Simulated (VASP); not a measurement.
```
CoF2
1.0
    4.64527     0.00000     0.00000
    0.00000     4.64527     0.00000
    0.00000     0.00000     3.20329
Co F
2 4
Direct
  0.00000   0.00000   0.00000
  0.50000   0.50000   0.50000
  0.30396   0.30396   0.00000
  0.69604   0.69604   0.00000
  0.19604   0.80396   0.50000
  0.80396   0.19604   0.50000
```

Level of theory: r2SCAN meta-GGA, VASP's PBE PAW potentials (set 64) (plane waves; VASP). Settings: 520 eV cut-off, 6×6×8 Γ-centred mesh, tetrahedra with Blöchl corrections, potentials Co F.

The run has a spin-polarised start. The results are for the ferromagnetic state, whereas real CoF2 orders antiferromagnetically. Other spin orders were not tried in this run.

### Question
Estimate the cell moment, energy per atom (σ→0), band gap (over mesh and band path) with the smallest direct gap where there is one.

### Answer

| Property | Value |
|---|---|
| band gap (over mesh and band path) | 1.62 eV |
| smallest direct gap (over mesh and band path) | 1.70 eV |
| cell moment | 6.00 μB |
| energy per atom (σ→0) | -8.721 eV/atom |

### Question
Give the moment on each site (PAW-sphere projection).

### Answer

```csv
site,moment (μB)
Co1,2.77
Co2,2.77
F3,0.10
F4,0.10
F5,0.10
F6,0.10
```

The absolute energy has meaning only against runs of the same code, potentials and settings.

The structure comes from a computed database's CoF2 entry (P4_2/mnm); how it stands against other phases isn't given here. It was relaxed first.
